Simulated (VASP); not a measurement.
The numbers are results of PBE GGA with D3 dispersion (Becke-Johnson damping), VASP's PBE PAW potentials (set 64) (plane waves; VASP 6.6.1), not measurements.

VASP ran on this input.

POSCAR:
```
W
1
   -1.5809974039     1.5809974039     1.5809974039
    1.5809974039    -1.5809974039     1.5809974039
    1.5809974039     1.5809974039    -1.5809974039
W
1
Direct
  0.0000000000   0.0000000000   0.0000000000
```

### KPOINTS
```
k-points along high-symmetry lines
15
Line-mode
Reciprocal
  0.000000   0.000000   0.000000 ! GAMMA
  0.500000  -0.500000   0.500000 ! H

  0.500000  -0.500000   0.500000 ! H
  0.000000   0.000000   0.500000 ! N

  0.000000   0.000000   0.500000 ! N
  0.000000   0.000000   0.000000 ! GAMMA

  0.000000   0.000000   0.000000 ! GAMMA
  0.250000   0.250000   0.250000 ! P

  0.250000   0.250000   0.250000 ! P
  0.500000  -0.500000   0.500000 ! H

  0.250000   0.250000   0.250000 ! P
  0.000000   0.000000   0.500000 ! N
```

**INCAR**
```
# general
SYSTEM =W
PREC   =Accurate
ENCUT  =520   # plane-wave cut-off (eV)
LREAL  =.FALSE.
LASPH  =.TRUE.   # aspherical one-centre terms
ICHARG =11

# electronic loop
EDIFF  =1E-7
NELM   =100   # most electronic steps
ALGO   =Normal   # blocked Davidson
LMAXMIX=6   # l cut-off of mixed one-centre charges

# smearing
ISMEAR =0   # Gaussian
SIGMA  =0.05

# functional
GGA    =PE
IVDW   =12

# output
LWAVE  =.FALSE.
LCHARG =.FALSE.
LORBIT =11   # lm-projected
```

POTCAR, in this order: W_sv (PBE.64 set). Program: vasp_std. Read from the step before: CHGCAR.

Output of the run:

**OSZICAR**
```
       N       E                     dE             d eps       ncg     rms          rms(c)
DAV:   1     0.752402870119E+02    0.75240E+02   -0.80731E+03  1980   0.147E+03
DAV:   2    -0.119208275459E+02   -0.87161E+02   -0.84063E+02  2115   0.330E+02
DAV:   3    -0.133690526110E+02   -0.14482E+01   -0.14201E+01  2227   0.415E+01
DAV:   4    -0.133768412856E+02   -0.77887E-02   -0.77875E-02  2168   0.339E+00
DAV:   5    -0.133769107355E+02   -0.69450E-04   -0.69449E-04  2202   0.320E-01
DAV:   6    -0.133769120386E+02   -0.13031E-05   -0.13025E-05  2185   0.422E-02
DAV:   7    -0.133769120679E+02   -0.29284E-07   -0.30120E-07  2175   0.594E-03
   1 F= -.14074230E+02 E0= -.14073818E+02  d E =-.824320E-03
```

File OUTCAR:
```
 val. band max:       11.7204942817   @ k =   0.0536   0.0536   0.4464

 cond. band min:      11.8861295512   @ k =   0.0357  -0.0357   0.5000



 k-point     1 :       0.0000    0.0000    0.0000
  band No.  band energies     occupation
      1     -62.7042      2.00000
      2     -26.2610      2.00000
      3     -26.2610      2.00000
      4     -26.2610      2.00000
      5       1.8319      2.00000
      6      10.2468      2.00000
      7      10.2468      2.00000
      8      10.2468      2.00000
      9      13.7494      0.00000
     10      13.7494      0.00000
     11      26.0087      0.00000

 k-point     2 :       0.0357   -0.0357    0.0357
  band No.  band energies     occupation
      1     -62.7008      2.00000
      2     -26.2854      2.00000
      3     -26.2720      2.00000
      4     -26.2720      2.00000
      5       1.9567      2.00000
      6      10.2331      2.00000
      7      10.2331      2.00000
      8      10.3038      2.00000
      9      13.5532      0.00000
     10      13.8156      0.00000
     11      26.2220      0.00000

 k-point     3 :       0.0714   -0.0714    0.0714
  band No.  band energies     occupation
      1     -62.6909      2.00000
      2     -26.3551      2.00000
      3     -26.3046      2.00000
      4     -26.3046      2.00000
      5       2.3229      2.00000
      6      10.2032      2.00000
      7      10.2032      2.00000
      8      10.4740      2.00000
      9      13.0140      0.00000
     10      14.0057      0.00000
     11      26.8069      0.00000

 k-point     4 :       0.1071   -0.1071    0.1071
  band No.  band energies     occupation
      1     -62.6752      2.00000
      2     -26.4604      2.00000
      3     -26.3572      2.00000
      4     -26.3572      2.00000
      5       2.9058      2.00000
      6      10.1865      2.00000
      7      10.1865      2.00000
      8      10.7545      2.00000
      9      12.2423      0.00000
     10      14.2917      0.00000
...
```

The density is held fixed in this step, so its total energy and stress have no physical meaning. Unless said otherwise, spin-orbit coupling is left out, though it shifts the bands of the heavy elements here.

The crystal is W in the bcc structure, a metal: bands cross the Fermi level, so the "val. band max" and "cond. band min" in OUTCAR are only the nearest filled and empty levels at the sampled k-points, not the edges of a gap. It was relaxed first.
